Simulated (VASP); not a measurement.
All values below come from PBEsol GGA, VASP's PBE PAW potentials (set 64) (plane waves; VASP).

VASP input:

### INCAR
```
! general
SYSTEM = Al
PREC   = Accurate
ENCUT  = 500
LREAL  = F
LASPH  = T

! electronic loop
EDIFF  = 1E-6
NELM   = 100
ALGO   = Normal

! smearing
ISMEAR = 1
SIGMA  = 0.1

! functional
GGA    = PS

! ions
IBRION = 2
NSW    = 40
ISIF   = 3
EDIFFG = -0.02

! output
LWAVE  = F
LCHARG = F
```

File KPOINTS:
```
Automatic mesh
0
Gamma
16 16 16
0 0 0
```

POSCAR:
```
Al
1
    0.0000000000     2.0057806616     2.0057806616
    2.0057806616     0.0000000000     2.0057806616
    2.0057806616     2.0057806616     0.0000000000
Al
1
Direct
  0.0000000000   0.0000000000   0.0000000000
```

POTCAR, in this order: Al (PBE.64 set). Program: vasp_std.

The run wrote:

**OSZICAR**
```
       N       E                     dE             d eps       ncg     rms          rms(c)
DAV:   1    -0.191129690798E+01   -0.19113E+01   -0.84031E+02  1545   0.315E+02
DAV:   2    -0.410440779273E+01   -0.21931E+01   -0.19931E+01  1870   0.311E+01
DAV:   3    -0.412651946008E+01   -0.22112E-01   -0.22109E-01  1925   0.340E+00
DAV:   4    -0.412660579138E+01   -0.86331E-04   -0.86332E-04  1970   0.199E-01
DAV:   5    -0.412660640322E+01   -0.61185E-06   -0.61240E-06  1905   0.132E-02    0.143E+00
DAV:   6    -0.410942014432E+01    0.17186E-01   -0.21000E-03  1740   0.305E-01    0.813E-01
DAV:   7    -0.409780093785E+01    0.11619E-01   -0.57788E-03  1695   0.488E-01    0.172E-01
DAV:   8    -0.409778632397E+01    0.14614E-04   -0.31607E-05  1935   0.583E-02    0.117E-02
DAV:   9    -0.409778559441E+01    0.72957E-06   -0.47450E-07  1760   0.500E-03
   1 F= -.40977856E+01 E0= -.40978987E+01  d E =-.409779E+01
       N       E                     dE             d eps       ncg     rms          rms(c)
DAV:   1    -0.409782859709E+01   -0.42273E-04   -0.69848E-04  1845   0.169E-01    0.217E-02
DAV:   2    -0.409782481458E+01    0.37825E-05   -0.46023E-06  1605   0.182E-02    0.782E-03
DAV:   3    -0.409782220684E+01    0.26077E-05   -0.76747E-07  1135   0.528E-03    0.254E-03
DAV:   4    -0.409782187472E+01    0.33212E-06   -0.11336E-07   840   0.225E-03
   2 F= -.40978219E+01 E0= -.40979342E+01  d E =-.362803E-04
```

File OUTCAR:
```
------------------------ aborting loop because EDIFF is reached ----------------------------------------
  FORCE on cell =-STRESS in cart. coord.  units (eV):
  Direction    XX          YY          ZZ          XY          YZ          ZX
  --------------------------------------------------------------------------------------
  Total       -0.0061438     -0.0061438     -0.0061438     -0.0000000     -0.0000000     -0.0000000
  in kB       -0.6076193     -0.6076193     -0.6076193     -0.0000000     -0.0000000     -0.0000000
  external PRESSURE =      -0.6076193 kB  Pullay stress =       0.0000000 kB
  volume of cell :       16.20
      direct lattice vectors                 reciprocal lattice vectors
     0.000000000  2.008303951  2.008303951    -0.248966298  0.248966298  0.248966298
     2.008303951 -0.000000000  2.008303951     0.248966298 -0.248966298  0.248966298
     2.008303951  2.008303951  0.000000000     0.248966298  0.248966298 -0.248966298
 POSITION                                       TOTAL-FORCE (eV/Angst)
 -----------------------------------------------------------------------------------
      4.01661      2.00830      2.00830        -0.000000      0.000000     -0.000000
 -----------------------------------------------------------------------------------
    total drift:                               -0.000000     -0.000000     -0.000000
  FREE ENERGIE OF THE ION-ELECTRON SYSTEM (eV)
  ---------------------------------------------------
  free  energy   TOTEN  =        -4.0978218747 eV

  energy  without entropy=       -4.0981587144  energy(sigma->0) =       -4.09793415

 reached required accuracy - stopping structural energy minimisation
```
(Selected blocks of OUTCAR.)

File CONTCAR:
```
Al
   1.00000000000000
     0.0000000000000000    2.0083039506710394    2.0083039506710394
     2.0083039506710394   -0.0000000000000000    2.0083039506710394
     2.0083039506710394    2.0083039506710394    0.0000000000000000
  Al
     1
Direct
     0.0000000000000000    1.0000000000000000    1.0000000000000000
```

OUTCAR:
```
 val. band max:        8.1379199599   @ k =  -0.2500   0.3125   0.1250

 cond. band min:       8.2596173029   @ k =   0.4375   0.4375   0.0000


 Fermi energy:         8.1756025788

 k-point     1 :       0.0000    0.0000    0.0000
  band No.  band energies     occupation
      1      -3.1150      2.00000
      2      20.8386      0.00000
      3      20.8386      0.00000
      4      20.8386      0.00000
      5      22.4697      0.00000

 k-point     2 :       0.0625    0.0000    0.0000
  band No.  band energies     occupation
      1      -3.0076      2.00000
      2      19.0668      0.00000
      3      20.4837      0.00000
      4      20.4837      0.00000
      5      22.9933      0.00000

 k-point     3 :       0.1250    0.0000    0.0000
  band No.  band energies     occupation
      1      -2.6857      2.00000
      2      16.5326      0.00000
      3      19.9254      0.00000
      4      19.9254      0.00000
      5      23.0369      0.00000

 k-point     4 :       0.1875    0.0000    0.0000
  band No.  band energies     occupation
      1      -2.1509      2.00000
      2      14.0157      0.00000
      3      19.4665      0.00000
      4      19.4665      0.00000
      5      22.8311      0.00000

 k-point     5 :       0.2500    0.0000    0.0000
  band No.  band energies     occupation
      1      -1.4057      2.00000
      2      11.6127      0.00000
      3      19.1635      0.00000
      4      19.1635      0.00000
      5      22.6621      0.00000

 k-point     6 :       0.3125    0.0000    0.0000
  band No.  band energies     occupation
      1      -0.4533      2.00000
      2       9.3570     -0.00000
      3      19.0309      0.00000
      4      19.0309      0.00000
      5      21.9668      0.00000

 k-point     7 :       0.3750    0.0000    0.0000
  band No.  band energies     occupation
      1       0.7018      2.00000
      2       7.2655      2.00000
      3      19.0739      0.00000
...
```

The solid is elemental Al in the fcc structure, a metal: the valence and conduction band edges in OUTCAR are only the nearest levels below and above the Fermi energy on this k-mesh, not a real gap. This run relaxes it. Symmetry was kept, so distortions that lower it aren't found.
